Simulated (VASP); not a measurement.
Output of a VASP run:

File OUTCAR:
```
 ion  position               nearest neighbor table
   1  0.000  0.000  0.000-   7 2.36   6 2.36   8 2.36   5 2.36
   2  0.750  0.250  0.500-   6 2.36   5 2.36   7 2.36   8 2.36
   3  0.500  0.500  0.000-   5 2.25   6 2.25   7 2.25   8 2.25
   4  0.250  0.750  0.500-   5 2.25   6 2.25   7 2.25   8 2.25
   5  0.875  0.858  0.483-   3 2.25   4 2.25   1 2.36   2 2.36
   6  0.142  0.625  0.017-   3 2.25   4 2.25   1 2.36   2 2.36
   7  0.375  0.392  0.517-   3 2.25   4 2.25   2 2.36   1 2.36
   8  0.608  0.125  0.983-   3 2.25   4 2.25   2 2.36   1 2.36
  LATTYP: Found a body centered tetragonal cell.
 ALAT       =     5.3704345038
 C/A-ratio  =     1.9468048399
 Subroutine PRICEL returns:
 Original cell was already a primitive cell.
 Subroutine GETGRP returns: Found  8 space group operations
The static configuration has the point symmetry S_4 .
 The point group associated with its full space group is D_2d.
The dynamic configuration has the point symmetry S_4 .
 Subroutine INISYM returns: Found  8 space group operations
 Subroutine IBZKPT returns following result:
 Found     40 irreducible k-points:

 Following reciprocal coordinates:
            Coordinates               Weight
  0.000000  0.000000  0.000000      1.000000
  0.142857  0.000000  0.000000      8.000000
  0.285714  0.000000  0.000000      8.000000
  0.428571 -0.000000  0.000000      8.000000
  0.142857  0.142857  0.000000      8.000000
  0.285714  0.142857  0.000000     16.000000
  0.428571  0.142857  0.000000     16.000000
 -0.428571  0.142857  0.000000     16.000000
 -0.285714  0.142857 -0.000000     16.000000
 -0.142857  0.142857  0.000000      4.000000
  0.285714  0.285714  0.000000      8.000000
  0.428571  0.285714  0.000000     16.000000
 -0.428571  0.285714  0.000000     16.000000
 -0.285714  0.285714  0.000000      4.000000
  0.428571  0.428571 -0.000000      8.000000
 -0.428571  0.428571  0.000000      4.000000
  0.142857  0.142857  0.142857      8.000000
  0.285714  0.142857  0.142857     16.000000
 -0.142857  0.142857  0.142857      4.000000
  0.285714  0.285714  0.142857      8.000000
  0.428571  0.285714  0.142857      8.000000
 -0.285714  0.285714  0.142857      8.000000
 -0.142857  0.285714  0.142857      8.000000
 -0.428571  0.428571  0.142857      8.000000
 -0.285714  0.428571  0.142857     16.000000
 -0.142857  0.428571  0.142857      8.000000
 -0.428571 -0.428571  0.142857      8.000000
 -0.285714 -0.428571  0.142857     16.000000
 -0.142857 -0.428571  0.142857      8.000000
 -0.285714 -0.285714  0.142857      8.000000
 -0.142857 -0.285714  0.142857      8.000000
 -0.142857 -0.142857  0.142857      2.000000
 -0.285714  0.285714  0.285714      4.000000
 -0.428571  0.428571  0.285714      8.000000
 -0.285714  0.428571  0.285714      8.000000
 -0.428571 -0.428571  0.285714      8.000000
 -0.285714 -0.428571  0.285714      8.000000
 -0.285714 -0.285714  0.285714      2.000000
 -0.428571  0.428571  0.428571      4.000000
 -0.428571 -0.428571  0.428571      2.000000
   k-points           NKPTS =     40   k-points in BZ     NKDIM =     40   number of bands    NBANDS=     31
   number of dos      NEDOS =    601   number of ions     NIONS =      8
   total plane-waves  NPLWV =  74088
   dimension x,y,z NGX =    42 NGY =   42 NGZ =   42
   dimension x,y,z NGXF=    84 NGYF=   84 NGZF=   84
   ions per type =               2   2   4
   PREC   = accura    normal or accurate (medium, high low for compatibility)
   ISTART =      0    job   : 0-new  1-cont  2-samecut
   ICHARG =      2    charge: 1-file 2-atom 10-const
   ISPIN  =      1    spin polarized calculation?
   LNONCOLLINEAR =      F non collinear calculations
   LSORBIT =      F    spin-orbit coupling
   INIWAV =      1    electr: 0-lowe 1-rand  2-diag
   ENCUT  =  400.0 eV  29.40 Ry    5.42 a.u.  10.54 10.54 10.54*2*pi/ulx,y,z
   NELM   =    100;   NELMIN=  2; NELMDL= -5     # of ELM steps
   EDIFF  = 0.1E-06   stopping-criterion for ELM
...
```

OSZICAR:
```
       N       E                     dE             d eps       ncg     rms          rms(c)
DAV:   1     0.248705321240E+03    0.24871E+03   -0.20402E+04  2480   0.146E+03
DAV:   2    -0.543042482349E+02   -0.30301E+03   -0.29600E+03  2672   0.330E+02
DAV:   3    -0.823621091055E+02   -0.28058E+02   -0.27873E+02  3021   0.107E+02
DAV:   4    -0.830494092244E+02   -0.68730E+00   -0.68566E+00  2977   0.172E+01
DAV:   5    -0.830652917771E+02   -0.15883E-01   -0.15879E-01  3086   0.249E+00    0.136E+01
DAV:   6    -0.758655409023E+02    0.71998E+01   -0.58775E+00  3116   0.565E+01    0.103E+01
DAV:   7    -0.737994265199E+02    0.20661E+01   -0.23577E+00  3031   0.193E+01    0.525E+00
DAV:   8    -0.744138836578E+02   -0.61446E+00   -0.10720E+00  2795   0.570E+00    0.148E+00
DAV:   9    -0.742381734114E+02    0.17571E+00   -0.51500E-01  2676   0.471E+00    0.818E-01
DAV:  10    -0.744303884334E+02   -0.19222E+00   -0.28723E-01  2599   0.358E+00    0.193E-01
DAV:  11    -0.744824309729E+02   -0.52043E-01   -0.28788E-02  2963   0.130E+00    0.180E-01
DAV:  12    -0.744858102814E+02   -0.33793E-02   -0.22177E-03  2879   0.329E-01    0.139E-01
DAV:  13    -0.744867583242E+02   -0.94804E-03   -0.17072E-03  2928   0.337E-01    0.635E-02
DAV:  14    -0.744867361212E+02    0.22203E-04   -0.58501E-04  3200   0.271E-01    0.179E-02
DAV:  15    -0.744874115674E+02   -0.67545E-03   -0.92875E-04  2760   0.233E-01    0.122E-02
DAV:  16    -0.744875658865E+02   -0.15432E-03   -0.51977E-05  2991   0.592E-02    0.137E-02
DAV:  17    -0.744875523524E+02    0.13534E-04   -0.40768E-05  2896   0.564E-02    0.920E-03
DAV:  18    -0.744876038831E+02   -0.51531E-04   -0.22257E-05  2807   0.567E-02    0.708E-03
DAV:  19    -0.744876130508E+02   -0.91677E-05   -0.85037E-06  2781   0.266E-02    0.509E-03
DAV:  20    -0.744876174563E+02   -0.44055E-05   -0.13918E-06  2935   0.109E-02    0.322E-03
DAV:  21    -0.744876171112E+02    0.34506E-06   -0.13191E-07  1982   0.363E-03    0.197E-03
DAV:  22    -0.744876172565E+02   -0.14533E-06   -0.83004E-08  1807   0.194E-03    0.690E-04
DAV:  23    -0.744876168666E+02    0.38991E-06   -0.52028E-08  1695   0.193E-03    0.995E-04
DAV:  24    -0.744876169963E+02   -0.12964E-06   -0.15867E-08  1618   0.944E-04    0.406E-04
DAV:  25    -0.744876170112E+02   -0.14962E-07   -0.24229E-09  1576   0.357E-04
   1 F= -.74487617E+02 E0= -.74487617E+02  d E =0.000000E+00
       N       E                     dE             ncg
       N       E                     dE             ncg
```

**OUTCAR**
```
------------------------ aborting loop because EDIFF is reached ----------------------------------------
  FORCE on cell =-STRESS in cart. coord.  units (eV):
  Direction    XX          YY          ZZ          XY          YZ          ZX
  --------------------------------------------------------------------------------------
  Total       -0.0326951     -0.0326951     -0.0124459      0.0000000      0.0000000      0.0000000
  in kB       -0.3474337     -0.3474337     -0.1322560      0.0000000      0.0000000      0.0000000
  external PRESSURE =      -0.2757078 kB  Pullay stress =       0.0000000 kB
  volume of cell :      150.77
      direct lattice vectors                 reciprocal lattice vectors
    -2.685217252  2.685217252  5.227593942     0.000000000  0.186204673  0.095646296
     2.685217252 -2.685217252  5.227593942     0.186204673  0.000000000  0.095646296
     2.685217252  2.685217252 -5.227593942     0.186204673  0.186204673  0.000000000
 POSITION                                       TOTAL-FORCE (eV/Angst)
 -----------------------------------------------------------------------------------
      0.00000      0.00000      0.00000        -0.000000      0.000000     -0.000000
     -0.00000      2.68522      2.61380        -0.000000      0.000000      0.000000
      0.00000      0.00000      5.22759        -0.000000     -0.000000      0.000000
      2.68522     -0.00000      2.61380         0.000000     -0.000000      0.000000
      1.25126      1.34261      6.53449        -0.016413     -0.000000     -0.000000
      1.34261     -1.25126      3.92070         0.000000      0.016413      0.000000
      1.43396      1.34261      1.30690         0.016413      0.000000      0.000000
      1.34261      3.93647     -1.30690        -0.000000     -0.016413     -0.000000
 -----------------------------------------------------------------------------------
    total drift:                               -0.001112     -0.001112     -0.000856
  FREE ENERGIE OF THE ION-ELECTRON SYSTEM (eV)
  ---------------------------------------------------
  free  energy   TOTEN  =       -74.4876170112 eV

  energy  without entropy=      -74.4876170112  energy(sigma->0) =      -74.48761701

 total charge

# of ion       s       p       d       tot
------------------------------------------
    1        0.567   0.566   9.762  10.895
    2        0.567   0.566   9.762  10.895
    3        0.727   0.894   0.000   1.621
    4        0.727   0.894   0.000   1.621
    5        1.009   1.561   0.000   2.569
    6        1.009   1.561   0.000   2.569
    7        1.009   1.561   0.000   2.569
    8        1.009   1.561   0.000   2.569
--------------------------------------------------
tot          6.621   9.163  19.525  35.309

 Electric field gradients after diagonalization (V/A^2)
 (convention: |V_zz| > |V_xx| > |V_yy|)
----------------------------------------------------------------------
 ion       V_xx      V_yy      V_zz     asymmetry (V_yy - V_xx)/ V_zz
----------------------------------------------------------------------
   1      -6.019    -5.988    12.007       0.003
   2      -6.019    -5.988    12.007       0.003
   3       0.203     0.203    -0.407       0.000
   4       0.203     0.203    -0.407       0.000
   5      48.207     2.959   -51.166       0.884
   6      48.208     2.959   -51.167       0.884
   7      48.208     2.959   -51.167       0.884
   8      48.207     2.959   -51.166       0.884
```
(Selected blocks of OUTCAR.)

### POSCAR
```
ZnSiP2
1
   -2.6852172519     2.6852172519     5.2275939423
    2.6852172519    -2.6852172519     5.2275939423
    2.6852172519     2.6852172519    -5.2275939423
Zn Si P
2 2 4
Direct
  1.0000000000   0.0000000000   1.0000000000
  0.7500000000   0.2500000000   0.5000000000
  0.5000000000   0.5000000000   1.0000000000
  0.2500000000   0.7500000000   0.5000000000
  0.8750000000   0.8579897495   0.4829897495
  0.1420102505   0.6250000000   0.0170102505
  0.3750000000   0.3920102505   0.5170102505
  0.6079897495   0.1250000000   0.9829897495
```

Problem. Reconstruct the remaining input files.

Solution. Several could match; the one computed here: the input of the run itself, r2SCAN meta-GGA, plane waves, VASP's PBE PAW potentials (set 64).

File KPOINTS:
```
Automatic mesh
0
Gamma
7 7 7
0 0 0
```

File KPOINTS_OPT:
```
k-points along high-symmetry lines
6
Line-mode
Reciprocal
  0.000000   0.000000   0.000000 ! GAMMA
 -0.000000   0.000000   0.500000 ! X

 -0.000000   0.000000   0.500000 ! X
  0.250000   0.250000   0.250000 ! P

  0.250000   0.250000   0.250000 ! P
 -0.000000   0.500000   0.000000 ! N

 -0.000000   0.500000   0.000000 ! N
  0.000000   0.000000   0.000000 ! GAMMA

  0.000000   0.000000   0.000000 ! GAMMA
  0.500000   0.500000  -0.500000 ! M

  0.500000   0.500000  -0.500000 ! M
  0.316885   0.683115  -0.316885 ! S

 -0.316885   0.316885   0.316885 ! S_0
  0.000000   0.000000   0.000000 ! GAMMA

 -0.000000   0.000000   0.500000 ! X
 -0.133769   0.133769   0.500000 ! R

  0.500000   0.500000  -0.133769 ! G
  0.500000   0.500000  -0.500000 ! M
```

### INCAR
```
ALGO  =  Normal
EDIFF  =  1E-7
ENCUT  =  400
ISIF  =  2
ISMEAR  =  -5
LASPH  =  .True.
LCHARG  =  .False.
LEFG  =  .True.
LMAXMIX  =  4
LMIXTAU  =  .True.
LORBIT  =  11
LREAL  =  .False.
LWAVE  =  .False.
METAGGA  =  R2SCAN
NEDOS  =  601
NELM  =  100
PREC  =  Accurate
SYSTEM  =  ZnSiP2
```

POTCAR, in this order: Zn Si P (PBE.64 set). Program: vasp_std.

The compound is ZnSiP2 in the chalcopyrite structure. It was relaxed first.
